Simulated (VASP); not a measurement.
```
PrS
1.0
    0.00000     2.90359     2.90359
    2.90359     0.00000     2.90359
    2.90359     2.90359     0.00000
Pr S
1 1
Direct
  0.00000   0.00000   0.00000
  0.50000   0.50000   0.50000
```

The base run (VASP): PBE GGA, plane waves, VASP's PBE PAW potentials (set 64). Run with 400 eV cut-off, 10×10×10 Γ-centred mesh, first-order Methfessel-Paxton smearing of 0.10 eV, potentials Pr_3 S.

The 4f electrons are frozen in the core of the lanthanide potential, so the 4f levels and their magnetism are missing. PrS is a metal.

One setting is varied; ΔE counts from the base run. The base run took about 30 core-seconds. Costs are core time on shared hosts, one run each; read them as rough ratios.

Pressures at a finite cut-off, here 400 eV, hold a Pulay part, which this task's highest cut-off puts under 0.2 GPa.

```csv
setting,cost over the base run,electronic steps,ΔE (meV/atom),pressure (GPa)
KPOINTS 5×5×5 Monkhorst-Pack mesh,about 1/3,12,-3.6,-0.14
KPOINTS 6×6×6 Monkhorst-Pack mesh,within a factor of 2,12,-2.1,-0.17
KPOINTS 8×8×8 Monkhorst-Pack mesh,within a factor of 2,12,-4.2,-0.16
base run,reference,12,0.0,-0.12
KPOINTS 10×10×10 Monkhorst-Pack mesh,within a factor of 2,12,-2.8,-0.14
```

Left out are runs that failed, have no time on record or changed the cell.

The structure comes from a computed database's PrS entry (Fm-3m); how it stands against other phases isn't given here. The cell was not relaxed at this level.
